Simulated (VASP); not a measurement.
Computed with PBEsol GGA, VASP's PBE PAW potentials (set 64) (plane waves; VASP).

Input for VASP

KPOINTS:
```
k-points along high-symmetry lines
15
Line-mode
Reciprocal
  0.000000   0.000000   0.000000 ! GAMMA
 -0.500000  -0.500000   0.000000 ! X

 -0.500000  -0.500000   0.000000 ! X
 -0.375000  -0.375000   0.250000 ! U

 -0.375000  -0.000000   0.375000 ! K
  0.000000   0.000000   0.000000 ! GAMMA

  0.000000   0.000000   0.000000 ! GAMMA
 -0.000000   0.000000   0.500000 ! L

 -0.000000   0.000000   0.500000 ! L
 -0.500000  -0.250000   0.250000 ! W

 -0.500000  -0.250000   0.250000 ! W
 -0.500000  -0.500000   0.000000 ! X
```

POSCAR:
```
CrSb
1
    0.0000000000     3.0078886407     3.0078886407
    3.0078886407    -0.0000000000     3.0078886407
    3.0078886407     3.0078886407     0.0000000000
Cr Sb
1 1
Direct
  0.0000000000   0.0000000000   0.0000000000
  0.2500000000   0.2500000000   0.2500000000
```

### INCAR
```
ENCUT  =  400   ! plane-wave cut-off (eV)
GGA  =  PS   ! PBEsol
SYSTEM  =  CrSb
ICHARG  =  11
PREC  =  Accurate
SIGMA  =  0.05
LWAVE  =  .FALSE.
NELM  =  100
ISMEAR  =  0
LCHARG  =  .FALSE.
LASPH  =  .TRUE.   ! aspherical one-centre terms
ISPIN  =  2
ALGO  =  Normal
MAGMOM  =  3.1 -0.2
EDIFF  =  1E-7   ! SCF stop (eV)
LREAL  =  .FALSE.   ! projection in real space or not
LORBIT  =  11   ! lm-projected
LMAXMIX  =  4   ! l cut-off of mixed one-centre charges
```

POTCAR, in this order: Cr_pv Sb (PBE.64 set). Program: vasp_std. Read from the step before: CHGCAR.

Output of the run:

File OSZICAR:
```
       N       E                     dE             d eps       ncg     rms          rms(c)
DAV:   1     0.688304779999E+02    0.68830E+02   -0.80156E+03  5984   0.926E+02
DAV:   2    -0.103154307837E+02   -0.79146E+02   -0.75392E+02  4895   0.243E+02
DAV:   3    -0.129812099142E+02   -0.26658E+01   -0.26178E+01  5874   0.498E+01
DAV:   4    -0.130463501803E+02   -0.65140E-01   -0.65081E-01  6586   0.695E+00
DAV:   5    -0.130477125596E+02   -0.13624E-02   -0.13623E-02  6334   0.745E-01
DAV:   6    -0.130477443313E+02   -0.31772E-04   -0.31771E-04  6446   0.901E-02
DAV:   7    -0.130477446887E+02   -0.35738E-06   -0.35706E-06  6428   0.908E-03
DAV:   8    -0.130477446941E+02   -0.54333E-08   -0.54824E-08  4041   0.117E-03
   1 F= -.13047745E+02 E0= -.13046933E+02  d E =-.162337E-02  mag=     3.0000
```

### OUTCAR
```



 magnetization (x)

# of ion       s       p       d       tot
------------------------------------------
    1        0.052  -0.003   3.082   3.132
    2       -0.020  -0.261   0.022  -0.258
--------------------------------------------------
tot          0.032  -0.263   3.105   2.874
```
(Selected blocks of OUTCAR.)

**OUTCAR**
```
 val. band max:        4.7348680994   @ k =  -0.4464  -0.4464   0.1071

 cond. band min:       4.7541789458   @ k =  -0.4554  -0.4554   0.0893



 spin component 1

 k-point     1 :       0.0000    0.0000    0.0000
  band No.  band energies     occupation
      1     -38.9408      1.00000
      2     -38.9408      1.00000
      3     -38.9408      1.00000
      4      -5.1430      1.00000
      5       2.4347      1.00000
      6       2.4347      1.00000
      7       2.4347      1.00000
      8       3.6391      1.00000
      9       3.6391      1.00000
     10       8.5613      0.00000
     11       8.5613      0.00000
     12       8.5613      0.00000
     13       8.8953      0.00000

 k-point     2 :      -0.0357   -0.0357    0.0000
  band No.  band energies     occupation
      1     -38.9407      1.00000
      2     -38.9407      1.00000
      3     -38.9407      1.00000
      4      -5.1275      1.00000
      5       2.4154      1.00000
      6       2.4389      1.00000
      7       2.4389      1.00000
      8       3.6338      1.00000
      9       3.6409      1.00000
     10       8.2907      0.00000
     11       8.4563      0.00000
     12       8.4563      0.00000
     13       9.1827      0.00000

 k-point     3 :      -0.0714   -0.0714    0.0000
  band No.  band energies     occupation
      1     -38.9409      1.00000
      2     -38.9407      1.00000
      3     -38.9407      1.00000
      4      -5.0812      1.00000
      5       2.3587      1.00000
      6       2.4515      1.00000
      7       2.4515      1.00000
      8       3.6182      1.00000
      9       3.6460      1.00000
     10       7.9222      0.00000
     11       8.1895      0.00000
     12       8.1895      0.00000
     13       9.5823      0.00000

 k-point     4 :      -0.1071   -0.1071    0.0000
  band No.  band energies     occupation
      1     -38.9415      1.00000
      2     -38.9410      1.00000
...
```

The density is held fixed in this step, so its total energy and stress have no physical meaning. Unless said otherwise, spin-orbit coupling is left out, though it shifts the bands of the heavy elements here.

The structure was generated: CrSb was put into the zinc blende type (F-43m), which need not be its known phase. It was relaxed first, which changed the volume by -18 %.
